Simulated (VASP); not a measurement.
Data:

```
CELL_PARAMETERS angstrom
      3.56690     0.00000     0.00000
      0.00000     3.56690     0.00000
      0.00000     0.00000    29.25459
ATOMIC_POSITIONS crystal
  Ni 0.00000 0.50000 0.28827
  Ni 0.50000 0.00000 0.28827
  Ni 0.50000 0.50000 0.34648
  Ni 0.00000 0.50000 0.40791
  Ni 0.50000 0.00000 0.40791
  Ni 0.50000 0.50000 0.46918
  Ni 0.00000 0.50000 0.53068
  Ni 0.50000 0.00000 0.53068
  Ni 0.50000 0.50000 0.59206
  Ni 0.00000 0.50000 0.65284
  Ni 0.50000 0.00000 0.65284
  Ni 0.50000 0.50000 0.71187
  Al 0.00000 0.00000 0.34716
  Al 0.00000 0.00000 0.46969
  Al 0.00000 0.00000 0.59184
  Al 0.00000 0.00000 0.71232
```
Starting moments (μB, in the order of the record's atoms Ni Ni Ni Ni Ni Ni Ni Ni Ni Ni Ni Ni Al Al Al Al): 0.5 0.5 0.5 0.5 0.5 0.5 0.5 0.5 0.5 0.5 0.5 0.5 0.0 0.0 0.0 0.0.

The numbers are results of PBE GGA, VASP's PBE PAW potentials (set 64) (plane waves; VASP), not measurements. Run with PREC = Normal, 400 eV cut-off, 8×8×1 Γ-centred mesh, first-order Methfessel-Paxton smearing of 0.10 eV, potentials Ni Al.

Problem. Estimate the cell moment, energy per atom (σ→0), band gap (on the k-mesh) with the smallest direct gap where there is one.

Solution. 
* **band gap (on the k-mesh)**: none (metal, semimetal or under 0.01 eV)
* **cell moment**: 2.65 μB
* **energy per atom (σ→0)**: -5.263 eV/atom

Problem. Give the moment on each site (PAW-sphere projection).

Solution. 
```tsv
site	moment (μB)
Ni1	0.35
Ni2	0.35
Ni3	0.34
Ni4	0.28
Ni5	0.28
Ni6	0.24
Ni7	0.25
Ni8	0.25
Ni9	0.23
Ni10	0.13
Ni11	0.13
Ni12	0.02
Al13	-0.01
Al14	-0.01
Al15	-0.01
Al16	-0.01
```

The absolute energy has meaning only against runs of the same code, potentials and settings.

The cell is a thin slab with vacuum, built from Ni3Al (L1_2): (100) face.
